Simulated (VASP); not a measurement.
Consider the following.

```
CeO2
1.0
    0.00000     2.68090     2.68090
    2.68090     0.00000     2.68090
    2.68090     2.68090     0.00000
Ce O
1 2
Direct
  0.00000   0.00000   0.00000
  0.25000   0.25000   0.25000
  0.75000   0.75000   0.75000
```

Level of theory: LDA (Ceperley-Alder, Perdew-Zunger), VASP's LDA PAW potentials (set 64) (plane waves; VASP 6.6.1). Settings: 600 eV cut-off, 10×10×10 Γ-centred mesh, Gaussian smearing of 0.050 eV, potentials Ce O.

Each row applies one change to this cell, which was relaxed at other settings and keeps the small stress of the first row; at a fixed cut-off the stress holds a Pulay part, so it need not integrate to ΔE exactly. Stress is in GPa, positive when the cell is compressed; gaps are those on the k-mesh, and 0.00 means metallic. The step in the diagonal stresses between the first row and the ±0.5 % rows is a numerical offset between the unstrained run and the sheared runs, not an effect of the shear, so read their trend among the sheared rows only.

```
change                                            ΔE (meV/atom)         σxx         σyy         σzz  largest shear component, with its sign (GPa)  largest force (eV/Å)    gap (eV)
------------------------------------------------  -------------  ----------  ----------  ----------  --------------------------------------------  --------------------  ----------
none                                                        0.0        0.03        0.03        0.03                                          0.00                 0.000        1.96
shear strain γ_xy = +0.5 % with the ions relaxed            0.1       -0.03       -0.03       -0.04                                         -0.33                 0.000        1.96
shear strain γ_xy = -0.5 % with the ions relaxed            0.1       -0.03       -0.03       -0.04                                          0.34                 0.005        1.96
shear strain γ_xy = +1.0 % with the ions relaxed            0.3       -0.02       -0.02       -0.03                                         -0.67                 0.000        1.96
shear strain γ_xy = -1.0 % with the ions relaxed            0.3       -0.01       -0.01       -0.03                                          0.67                 0.000        1.96
shear strain γ_xy = +1.5 % with the ions relaxed            0.6        0.01        0.01       -0.03                                         -1.00                 0.000        1.96
shear strain γ_xy = -1.5 % with the ions relaxed            0.6        0.01        0.01       -0.03                                          1.00                 0.000        1.96
shear strain γ_xy = +2.0 % with the ions relaxed            1.1        0.05        0.05       -0.02                                         -1.34                 0.001        1.95
shear strain γ_xy = -2.0 % with the ions relaxed            1.1        0.05        0.05       -0.02                                          1.34                 0.001        1.95
shear strain γ_xy = +2.5 % with the ions relaxed            1.7        0.10        0.10        0.00                                         -1.68                 0.000        1.95
shear strain γ_xy = -2.5 % with the ions relaxed            1.7        0.10        0.10        0.00                                          1.68                 0.003        1.95
shear strain γ_xy = +3.0 % with the ions relaxed     (withheld)  (withheld)  (withheld)  (withheld)                                    (withheld)            (withheld)  (withheld)
```

Problem. Fill in the missing entries.

Solution. 
- shear strain γ_xy = +3.0 % with the ions relaxed, ΔE (meV/atom): 2.4
- shear strain γ_xy = +3.0 % with the ions relaxed, σxx: 0.17
- shear strain γ_xy = +3.0 % with the ions relaxed, σyy: 0.17
- shear strain γ_xy = +3.0 % with the ions relaxed, σzz: 0.03
- shear strain γ_xy = +3.0 % with the ions relaxed, largest shear component, with its sign (GPa): -2.03
- shear strain γ_xy = +3.0 % with the ions relaxed, largest force (eV/Å): 0.002 (a residual of the relaxation, which stops below 0.005 eV/Å, not an effect of the shear; any value under that threshold would do)
- shear strain γ_xy = +3.0 % with the ions relaxed, gap (eV): 1.95

Failed runs are left out, and for metals the shear rows, which the mesh's noise covers.

The compound is CeO2 in the fluorite structure. The run is not spin-polarised, so no magnetic state was tried.
